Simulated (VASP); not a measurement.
A convergence study with VASP on PbTe (rock salt): a few settings are varied, all else stays as given below, so the limit is that of these other settings. The cell's lengths are 1 % over those of the tabulated start and one atom is moved, so it is off equilibrium.

```yaml
crystal:
  lattice:
    - [0.00000, 3.26230, 3.26230]
    - [3.26230, 0.00000, 3.26230]
    - [3.26230, 3.26230, 0.00000]
  atoms:
    - { symbol: Te, position: [0.50000, 0.50000, 0.50000] }
    - { symbol: Pb, position: [0.99071, 0.00929, 0.00929] }
```

The numbers are results of PBE GGA, VASP's PBE PAW potentials (set 64) (plane waves; VASP 6.6.1), not measurements. The last row used: LREAL = Auto, 600 eV cut-off, 6×6×6 Γ-centred mesh, Gaussian smearing of 0.050 eV, potentials Te Pb_d.

| setting | E (eV/atom) | pressure (GPa) | plane waves |
|---|---|---|---|
| ENCUT = 300, LREAL = .FALSE., PREC = Normal | -3.7590 | 0.56 | 869 |
| ENCUT = 400, LREAL = .FALSE., PREC = Normal | [?] | [?] | 1283 |
| ENCUT = 500, LREAL = .FALSE., PREC = Normal | -3.7599 | 0.84 | 1807 |
| ENCUT = 600, LREAL = .FALSE., PREC = Normal | -3.7599 | 0.86 | 2332 |
| ENCUT = 500, LREAL = .FALSE., PREC = Accurate | -3.7599 | 0.84 | 1807 |
| ENCUT = 600, LREAL = .FALSE., PREC = Accurate | -3.7599 | 0.86 | 2332 |
| ENCUT = 300, LREAL = Auto, PREC = Normal | -3.7588 | 0.49 | 869 |
| ENCUT = 400, LREAL = Auto, PREC = Normal | -3.7607 | 0.87 | 1283 |
| ENCUT = 500, LREAL = Auto, PREC = Normal | -3.7611 | 0.88 | 1807 |
| ENCUT = 600, LREAL = Auto, PREC = Normal | -3.7618 | 0.90 | 2332 |
| ENCUT = 300, LREAL = Auto, PREC = Accurate | -3.7598 | 0.57 | 869 |
| ENCUT = 400, LREAL = Auto, PREC = Accurate | -3.7596 | 0.83 | 1283 |
| ENCUT = 500, LREAL = Auto, PREC = Accurate | -3.7610 | 0.83 | 1807 |
| ENCUT = 600, LREAL = Auto, PREC = Accurate | -3.7608 | 0.91 | 2332 |

### Question
Complete the blanks.

### Answer

- ENCUT = 400, LREAL = .FALSE., PREC = Normal, E (eV/atom): -3.7599
- ENCUT = 400, LREAL = .FALSE., PREC = Normal, pressure (GPa): 0.82

With LREAL = Auto, projection in real space adds an error of its own, so the energies scatter with the cut-off instead of settling as they do with LREAL = .FALSE.

Left out are rungs that failed or repeat a setting and relaxations that didn't move; long series are thinned to 24 rows.

The compound is PbTe in the rock salt structure. The cell was not relaxed at this level, it is distorted from the ideal structure.
